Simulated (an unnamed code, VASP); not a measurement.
# RbTaSe3 (perovskite type (invented)): VASP beside the unnamed code

Aim: how closely do two programs agree when they are given the same cell, functional and k mesh? The cell is generated by rule, not measured, and may not be a known phase. The cell is taken from a series of runs on this material, whose earlier steps may have relaxed, scaled, displaced or heated it; both programs get it as it stands.

Calculated with the unnamed code; plane waves, with VASP 6.6.1 beside it; PBE.

## 1. The structure

It takes space group Pm-3m (No. 221, cubic). The conventional cell has a = 5.240 Å, b = 5.240 Å, c = 5.240 Å, α = 90.00°, β = 90.00°, γ = 90.00°. Rb has 12 Se at 3.71 Å nearest. Nearest to Ta lie 6 Se at 2.62 Å. Nearest to Se lie 2 Ta at 2.62 Å and 4 Rb at 3.71 Å. Farther neighbours and most contacts between anions are not listed.

Structure file:

```
Rb Ta Se
1.0
     5.24000    0.00000    0.00000
     0.00000    5.24000    0.00000
     0.00000    0.00000    5.24000
Rb Ta Se
1 1 3
Direct
  0.00000 0.00000 0.00000
  0.50000 0.50000 0.50000
  0.50000 0.50000 0.00000
  0.50000 0.00000 0.50000
  0.00000 0.50000 0.50000
```

## 2. VASP: relaxation of cell and atoms, PBE

The relaxed volume is the usual yardstick between codes: in a stiff, nearly cubic crystal its relative difference is about their pressure difference at one cell divided by the bulk modulus.

Lines of VASP's logs that name or quote its potential files are left out.

Input file INCAR:

```
SYSTEM = RbTaSe3
  ALGO = Fast
  EDIFF = 1E-7
  EDIFFG = -0.005
  ENCUT = 600
  GGA = PE
  IBRION = 2
  ISIF = 3
  ISMEAR = 0
  LASPH = .True.
  LCHARG = .False.
  LREAL = .False.
  LWAVE = .False.
  NELM = 100
  NSW = 100
  PREC = Accurate
  SIGMA = 0.1
```

Input file POSCAR:

```
RbTaSe3
1.0
    5.2400000000      0.0000000000      0.0000000000
    0.0000000000      5.2400000000      0.0000000000
    0.0000000000      0.0000000000      5.2400000000
Rb Ta Se
1 1 3
Direct
    0.0000000000      0.0000000000      0.0000000000
    0.5000000000      0.5000000000      0.5000000000
    0.5000000000      0.5000000000      0.0000000000
    0.5000000000      0.0000000000      0.5000000000
    0.0000000000      0.5000000000      0.5000000000
```

Input file KPOINTS:

```
k-points
0
Gamma
  8 8 8
  0 0 0
```

PAW data sets: Rb_sv, Ta_pv and Se (PBE family, release 64).

Command:

```
> mpirun -np 1 vasp_std > vasp.out
```

Numbers of over 12 decimals in the logs are rounded to 6 here.

What it wrote:

```text
[banner, memory and clock lines left out]
POSCAR found type information on POSCAR RbTaSe
 POSCAR found :  3 types and       5 ions
 LDA part: xc-table for (Slater+PW92), standard interpolation
 POSCAR, INCAR and KPOINTS ok, starting setup
 FFT: planning ... GRIDC
 FFT: planning ... GRID_SOFT
 FFT: planning ... GRID
 WAVECAR not read
 entering main loop
N       E                     dE             d eps       ncg     rms          rms(c)
DAV:   1     0.275247987249E+03    0.27525E+03   -0.19500E+04  1626   0.164E+03
DAV:   2    -0.105351734835E+02   -0.28578E+03   -0.28165E+03  2005   0.309E+02
DAV:   3    -0.298426649463E+02   -0.19307E+02   -0.19148E+02  2113   0.748E+01
DAV:   4    -0.303356458311E+02   -0.49298E+00   -0.49262E+00  2458   0.117E+01
DAV:   5    -0.303434499126E+02   -0.78041E-02   -0.78031E-02  2238   0.126E+00    0.134E+01
RMM:   6    -0.271236243726E+02    0.32198E+01   -0.11712E+01  1672   0.139E+01    0.519E+00
RMM:   7    -0.270020411999E+02    0.12158E+00   -0.11128E+00  1709   0.522E+00    0.348E+00
RMM:   8    -0.270343551469E+02   -0.32314E-01   -0.63344E-01  1851   0.305E+00    0.840E-01
RMM:   9    -0.270240102038E+02    0.10345E-01   -0.10717E-01  1695   0.167E+00    0.599E-01
RMM:  10    -0.270166225023E+02    0.73877E-02   -0.35793E-02  1867   0.806E-01    0.120E-01
RMM:  11    -0.270170734623E+02   -0.45096E-03   -0.80023E-03  1994   0.345E-01    0.511E-02
RMM:  12    -0.270173310887E+02   -0.25763E-03   -0.25311E-03  2200   0.162E-01    0.290E-02
RMM:  13    -0.270173854913E+02   -0.54403E-04   -0.73551E-04  2284   0.847E-02    0.132E-02
RMM:  14    -0.270174185431E+02   -0.33052E-04   -0.32846E-04  2442   0.469E-02    0.462E-03
RMM:  15    -0.270174304345E+02   -0.11891E-04   -0.12224E-04  2359   0.283E-02    0.611E-03
RMM:  16    -0.270174370045E+02   -0.65701E-05   -0.62501E-05  2216   0.182E-02    0.139E-03
RMM:  17    -0.270174395985E+02   -0.25940E-05   -0.27457E-05  1862   0.123E-02    0.156E-03
RMM:  18    -0.270174408571E+02   -0.12585E-05   -0.12963E-05  1622   0.813E-03    0.107E-03
RMM:  19    -0.270174415174E+02   -0.66028E-06   -0.68210E-06  1439   0.591E-03    0.150E-03
RMM:  20    -0.270174418102E+02   -0.29284E-06   -0.28729E-06  1447   0.447E-03    0.132E-03
RMM:  21    -0.270174420199E+02   -0.20975E-06   -0.19767E-06  1256   0.326E-03    0.166E-03
RMM:  22    -0.270174421151E+02   -0.95150E-07   -0.79705E-07  1179   0.263E-03
   1 F= -.27017442E+02 E0= -.27011124E+02  d E =-.270174E+02
       N       E                     dE             d eps       ncg     rms          rms(c)
DAV:   1    -0.284442199123E+02   -0.14268E+01   -0.36744E+01  1624   0.433E+01    0.771E+00
RMM:   2    -0.273718460923E+02    0.10724E+01   -0.18248E+00  1612   0.862E+00    0.324E+00
RMM:   3    -0.270948903191E+02    0.27696E+00   -0.88799E-01  1610   0.505E+00    0.103E+00
RMM:   4    -0.270753341784E+02    0.19556E-01   -0.26111E-01  1651   0.277E+00    0.994E-01
RMM:   5    -0.270806035992E+02   -0.52694E-02   -0.35288E-02  1781   0.111E+00    0.437E-01
RMM:   6    -0.270821048497E+02   -0.15013E-02   -0.15253E-02  1796   0.655E-01    0.116E-01
RMM:   7    -0.270822293787E+02   -0.12453E-03   -0.20627E-03  1916   0.290E-01    0.714E-02
RMM:   8    -0.270822871672E+02   -0.57789E-04   -0.83587E-04  2072   0.149E-01    0.321E-02
RMM:   9    -0.270822919838E+02   -0.48165E-05   -0.17856E-04  1923   0.866E-02    0.116E-02
RMM:  10    -0.270823000269E+02   -0.80431E-05   -0.88756E-05  2198   0.490E-02    0.540E-03
RMM:  11    -0.270823028063E+02   -0.27794E-05   -0.30501E-05  2151   0.255E-02    0.352E-03
RMM:  12    -0.270823042364E+02   -0.14301E-05   -0.13279E-05  2003   0.156E-02    0.175E-03
RMM:  13    -0.270823050035E+02   -0.76704E-06   -0.72521E-06  1706   0.968E-03    0.109E-03
RMM:  14    -0.270823053612E+02   -0.35768E-06   -0.36371E-06  1430   0.625E-03    0.808E-04
RMM:  15    -0.270823055334E+02   -0.17224E-06   -0.18030E-06  1136   0.420E-03    0.421E-04
RMM:  16    -0.270823055968E+02   -0.63438E-07   -0.11749E-06  1245   0.338E-03    0.596E-04
RMM:  17    -0.270823056826E+02   -0.85729E-07   -0.54255E-07   934   0.252E-03
   2 F= -.27082306E+02 E0= -.27075709E+02  d E =-.648636E-01
       N       E                     dE             d eps       ncg     rms          rms(c)
DAV:   1    -0.272624985506E+02   -0.18019E+00   -0.41911E+00  1827   0.150E+01    0.259E+00
RMM:   2    -0.271483449805E+02    0.11415E+00   -0.24099E-01  1617   0.312E+00    0.113E+00
RMM:   3    -0.271163506171E+02    0.31994E-01   -0.78079E-02  1623   0.146E+00    0.559E-01
RMM:   4    -0.271067648953E+02    0.95857E-02   -0.48696E-02  1629   0.126E+00    0.271E-01
RMM:   5    -0.271075608818E+02   -0.79599E-03   -0.68045E-03  1832   0.431E-01    0.136E-01
RMM:   6    -0.271076929874E+02   -0.13211E-03   -0.11504E-03  1885   0.178E-01    0.816E-02
RMM:   7    -0.271077187245E+02   -0.25737E-04   -0.23514E-04  1946   0.809E-02    0.198E-02
RMM:   8    -0.271077257100E+02   -0.69856E-05   -0.89078E-05  2042   0.469E-02    0.164E-02
RMM:   9    -0.271077269857E+02   -0.12757E-05   -0.28738E-05  2109   0.248E-02    0.419E-03
RMM:  10    -0.271077281630E+02   -0.11773E-05   -0.14206E-05  2038   0.137E-02    0.243E-03
RMM:  11    -0.271077283899E+02   -0.22682E-06   -0.43710E-06  1695   0.767E-03    0.192E-03
RMM:  12    -0.271077286704E+02   -0.28056E-06   -0.26631E-06  1364   0.495E-03    0.717E-04
RMM:  13    -0.271077287862E+02   -0.11574E-06   -0.11812E-06  1229   0.342E-03    0.220E-04
RMM:  14    -0.271077288589E+02   -0.72723E-07   -0.54507E-07   949   0.232E-03
   3 F= -.27107729E+02 E0= -.27101247E+02  d E =-.902867E-01
[... lines that VASP prints between these steps are left out, but for these:]
WARNING in EDDRMM: call to ZHEGV failed, returncode =   6  3      5
WARNING in EDDRMM: call to ZHEGV failed, returncode =   6  3     12
 num prob  num prob  num prob  num prob  num prob WARNING in EDDRMM: call to ZHEGV failed, returncode =   8  4     13
 num prob  num prob  num prob  num prob  num prob  num prob  num prob  num prob WARNING in EDDRMM: call to ZHEGV failed, returncode =   6  3     13
 num prob  num prob  num prob  num prob WARNING in EDDRMM: call to ZHEGV failed, returncode =   8  4     16
 num prob  num prob  num prob  num prob  num prob  num prob  num prob  num prob  num prob  num prob  num prob  num prob  num prob  num prob  num prob WARNING in EDDRMM: call to ZHEGV failed, returncode =   6  3     19
WARNING in EDDRMM: call to ZHEGV failed, returncode =   8  4      5
WARNING in EDDRMM: call to ZHEGV failed, returncode =   8  4      5
WARNING in EDDRMM: call to ZHEGV failed, returncode =   8  4     14
 num prob  num prob  num prob  num prob  num prob WARNING in EDDRMM: call to ZHEGV failed, returncode =   6  3     17
WARNING in EDDRMM: call to ZHEGV failed, returncode =   8  4     11
WARNING in EDDRMM: call to ZHEGV failed, returncode =   6  3     11
 num prob  num prob  num prob  num prob  num prob WARNING in EDDRMM: call to ZHEGV failed, returncode =   6  3     15
 num prob  num prob  num prob WARNING in EDDRMM: call to ZHEGV failed, returncode =   8  4     11
 reached required accuracy - stopping structural energy minimisation
```

From OUTCAR (step 2):

```text
 ion  position               nearest neighbor table
   1  0.000  0.000  0.000-   3 3.71   4 3.71   5 3.71   4 3.71   5 3.71   3 3.71   5 3.71   5 3.71
                             3 3.71   4 3.71   4 3.71   3 3.71   2 4.54   2 4.54   2 4.54   2 4.54
   2  0.500  0.500  0.500-   3 2.62   4 2.62   5 2.62   3 2.62   4 2.62   5 2.62   1 4.54   1 4.54
                             1 4.54   1 4.54   1 4.54   1 4.54   1 4.54   1 4.54
   3  0.500  0.500  0.000-   2 2.62   2 2.62   1 3.71   1 3.71   1 3.71   1 3.71
   4  0.500  0.000  0.500-   2 2.62   2 2.62   1 3.71   1 3.71   1 3.71   1 3.71
   5  0.000  0.500  0.500-   2 2.62   2 2.62   1 3.71   1 3.71   1 3.71   1 3.71

----------------------------------------------------------------------------------------

  volume of cell :     143.8778

  direct lattice vectors                    reciprocal lattice vectors
     5.240000000  0.000000000  0.000000000     0.190839695  0.000000000  0.000000000
     0.000000000  5.240000000  0.000000000     0.000000000  0.190839695  0.000000000
     0.000000000  0.000000000  5.240000000     0.000000000  0.000000000  0.190839695

 Following reciprocal coordinates:
            Coordinates               Weight
  0.000000  0.000000  0.000000      1.000000
  0.125000  0.000000  0.000000      6.000000
  0.250000  0.000000  0.000000      6.000000
  0.375000  0.000000  0.000000      6.000000
  0.500000  0.000000  0.000000      3.000000
  0.125000  0.125000  0.000000     12.000000
  0.250000  0.125000  0.000000     24.000000
  0.375000  0.125000  0.000000     24.000000
  0.500000  0.125000  0.000000     12.000000
  0.250000  0.250000  0.000000     12.000000
  0.375000  0.250000  0.000000     24.000000
  0.500000  0.250000  0.000000     12.000000
  0.375000  0.375000  0.000000     12.000000
[...]
6      -9.7308      2.00000
      7      -9.7308      2.00000
      8      -7.8125      2.00000
      9      -7.8125      2.00000
     10      -7.7818      2.00000
     11      -1.5174      2.00000
     12      -1.1202      2.00000
     13      -1.1202      2.00000
     14       0.4808      2.00000
     15       0.4808      2.00000
     16       0.6900      2.00000
     17       1.6010      2.00000
     18       1.6958      2.00000
     19       1.6958      2.00000
     20       2.7337      0.13748
     21       2.8784      0.00041
     22       2.8784      0.00041
     23       4.8223      0.00000

 k-point    17 :       0.2500    0.1250    0.1250
  band No.  band energies     occupation
      1     -33.2326      2.00000
      2     -33.2319      2.00000
      3     -33.2319      2.00000
      4     -23.6734      2.00000
      5     -10.7126      2.00000
      6      -9.7442      2.00000
      7      -9.7198      2.00000
      8      -7.8156      2.00000
      9      -7.7973      2.00000
     10      -7.7515      2.00000
     11      -1.9424      2.00000
     12      -1.1747      2.00000
     13      -1.0651      2.00000
     14      -0.1179      2.00000
     15      -0.0045      2.00000
     16       0.5627      2.00000
     17       1.3414      2.00000
     18       1.5811      2.00000
     19       1.6388      2.00000
     20       2.8285      0.00471
     21       3.4324      0.00000
     22       3.4842      0.00000
     23       4.8425      0.00000

 k-point    18 :       0.3750    0.1250    0.1250
  band No.  band energies     occupation
      1     -33.2331      2.00000
      2     -33.2319      2.00000
      3     -33.2319      2.00000
      4     -23.6728      2.00000
      5     -10.6026      2.00000
      6      -9.7480      2.00000
      7      -9.7087      2.00000
      8      -7.8188      2.00000
      9      -7.7838      2.00000
     10      -7.7232      2.00000
     11      -2.4214      2.00000
     12      -1.1340      2.00000
     13      -0.9719      2.00000
     14      -0.5987      2.00000
     15      -0.3824      2.00000
     16       0.5770      2.00000
     17       1.0264      2.00000
     18       1.4486      2.00000
     19       1.6057      2.00000
     20       2.8478      0.00194
     21       4.0862      0.00000
     22       4.1242      0.00000
     23       4.8036      0.00000

 k-point    19 :       0.5000    0.1250    0.1250
  band No.  band energies     occupation
      1     -33.2333      2.00000
      2     -33.2319      2.00000
      3     -33.2319      2.00000
      4     -23.6726      2.00000
      5     -10.5573      2.00000
      6      -9.7456      2.00000
      7      -9.7041      2.00000
      8      -7.8202      2.00000
      9      -7.7784      2.00000
     10      -7.7126      2.00000
     11      -2.6196      2.00000
     12      -1.0752      2.00000
     13      -0.8955      2.00000
     14      -0.8004      2.00000
     15      -0.5563      2.00000
     16       0.6039      2.00000
     17       0.8942      2.00000
     18       1.3895      2.00000
     19       1.5920      2.00000
     20       2.8540      0.00143
     21       4.3786      0.00000
     22       4.4357      0.00000
     23       4.7533      0.00000

 [... further k-points ...]

------------------------ aborting loop because EDIFF is reached ----------------------------------------

  FORCE on cell =-STRESS in cart. coord.  units (eV):
  Direction    XX          YY          ZZ          XY          YZ          ZX
  --------------------------------------------------------------------------------------
  augment     8.88191     8.88191     8.88191    -0.00000     0.00000     0.00000
  -------------------------------------------------------------------------------------
  Total       -0.0015139     -0.0015139     -0.0015139      0.0000000      0.0000000     -0.0000000
  in kB       -0.0178737     -0.0178737     -0.0178737      0.0000000      0.0000000     -0.0000000
  external PRESSURE =      -0.0178737 kB  Pullay stress =       0.0000000 kB

 VOLUME and BASIS-vectors are now :
 -----------------------------------------------------------------------------
  energy-cutoff  :      600.00
  volume of cell :      135.71
      direct lattice vectors                 reciprocal lattice vectors
     5.138874700 -0.000000000  0.000000000     0.194595132 -0.000000000  0.000000000
     0.000000000  5.138874700  0.000000000     0.000000000  0.194595132 -0.000000000
    -0.000000000  0.000000000  5.138874700    -0.000000000 -0.000000000  0.194595132

 POSITION                                       TOTAL-FORCE (eV/Angst)
 -----------------------------------------------------------------------------------
      0.00000      0.00000      0.00000         0.000000     -0.000000      0.000000
      2.56944      2.56944      2.56944        -0.000000      0.000000      0.000000
      2.56944      2.56944      0.00000         0.000000     -0.000000      0.000000
      2.56944      0.00000      2.56944         0.000000     -0.000000      0.000000
     -0.00000      2.56944      2.56944        -0.000000     -0.000000      0.000000
 -----------------------------------------------------------------------------------
    total drift:                                0.000000     -0.000000      0.000000

  FREE ENERGIE OF THE ION-ELECTRON SYSTEM (eV)
  ---------------------------------------------------
  free  energy   TOTEN  =       -27.1077288589 eV

  energy  without entropy=      -27.0947658148  energy(sigma->0) =      -27.10124734

 reached required accuracy - stopping structural energy minimisation

[... 5 further parts left out ...]
```

CONTCAR:

```
RbTaSe3
   1.00000000000000
     5.1388747001792359   -0.0000000000000000    0.0000000000000000
     0.0000000000000000    5.1388747001792359    0.0000000000000000
    -0.0000000000000000    0.0000000000000000    5.1388747001792359
  Rb              Ta              Se
     1     1     3
Direct
     0.0000000000000000    0.0000000000000000    0.0000000000000000
     0.5000000000000000    0.5000000000000000    0.5000000000000000
     0.5000000000000000    0.5000000000000000    0.0000000000000000
     0.5000000000000000    0.0000000000000000    0.5000000000000000
     0.0000000000000000    0.5000000000000000    0.5000000000000000
```

(Part 1 of 2 ends here.)

[Lines on the potential files, build, host, timing and source positions are cut from VASP's logs without a mark.]

[Logs are printed without paths, hosts, clocks, repeated set-up lines and the standing remarks that a program may print on its own settings, such as how far it seeks lower states.]

[Hosts, paths, dates, database ids (printed as entryN), source tags and the programs' standing remarks are cut or masked in the printed files.]

[VASP runs that did not converge can be left out without a line of their own.]
